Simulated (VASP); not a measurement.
Energy against volume of NbN (rock salt). Method: PBE GGA with D3 dispersion (zero damping), VASP's PBE PAW potentials (set 64) (plane waves; VASP 6.6.1). Run with 520 eV cut-off, 14×14×14 Γ-centred mesh, first-order Methfessel-Paxton smearing of 0.10 eV, potentials Nb_sv N.

```
V (Å³/atom)  E (eV/atom)
-----------  -----------
10.241         -10.61216
10.558         -10.62310
10.874         -10.61458
11.191         -10.58954
```

Problem. Fit these four points and predict the energy of the run at 9.924 Å³/atom.

Solution. A cubic in V^(−2/3), the third-order Birch-Murnaghan form, passes through the four points with V0 = 10.57 Å³/atom and B0 = 326 GPa, and gives -10.5782 eV/atom there. The run gave -10.5784 eV/atom, -0.2 meV/atom from the fit; all five points give B0 = 326 GPa.

The compound is NbN in the rock salt structure, the cubic δ form, which competes with hexagonal ones. It was relaxed first.
